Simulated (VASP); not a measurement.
**BiBF2: single point with PBE+D3(BJ)**

BiBF2, a slab with vacuum:

```
CELL_PARAMETERS angstrom
3.78856 0.00000 0.00000
-1.89428 3.28099 0.00000
0.00000 0.00000 32.00000
ATOMIC_POSITIONS crystal
B 0.33333 0.66667 0.51208
Bi 0.66667 0.33333 0.48792
F 0.33333 0.66667 0.55615
F 0.66667 0.33333 0.42385
```

The cell was built by a generator and needn't be a form met in nature.

```json
{"Program": "VASP 6.6.1", "Task": "single point", "Functional": "PBE", "Dispersion": "D3(BJ)", "Potentials or basis": "VASP PAW PBE potentials, release 64 (B, Bi_d, F)", "Cutoff": "520 eV", "k mesh": "6 × 6 × 1", "Occupations": "gaussian, width 0.1 eV", "Spin": "no spin polarisation", "Dipole correction": "yes", "Further INCAR settings": "ALGO = Normal; EDIFF = 1e-06; NBANDS = 24"}
```

The largest force is 0.700 eV/Å. The band gap on the k mesh is 0.18 eV, direct. The dispersion energy per atom is -0.103 eV.

Forces on the atoms (eV/Å):
```
B    0.000  0.000  0.323
Bi   0.000  0.000 -0.135
F    0.000  0.000 -0.700
F    0.000  0.000  0.512
```

Levels at points of the mesh, in eV from the valence-band top:
| k point | band 13 | band 14 | band 15 | band 16 | band 17 | band 18 | band 19 | band 20 |
| --- | --- | --- | --- | --- | --- | --- | --- | --- |
| (0.00, 0.00, 0.00) | -3.70 | -3.70 | 0.00 | 0.00 | 0.18 | 1.25 | 4.38 | 4.38 |
| (0.50, 0.00, 0.00) | -4.61 | -3.86 | -3.80 | -1.68 | 1.58 | 2.30 | 4.80 | 7.24 |

It took 100 s on 1 thread of Intel(R) Xeon(R) Platinum 8559C (Emerald Rapids), on a shared host, peak memory 0.49 GiB.

Caveat: spin-orbit coupling is left out, which as a rule narrows the gap of such compounds by several tenths of an eV.
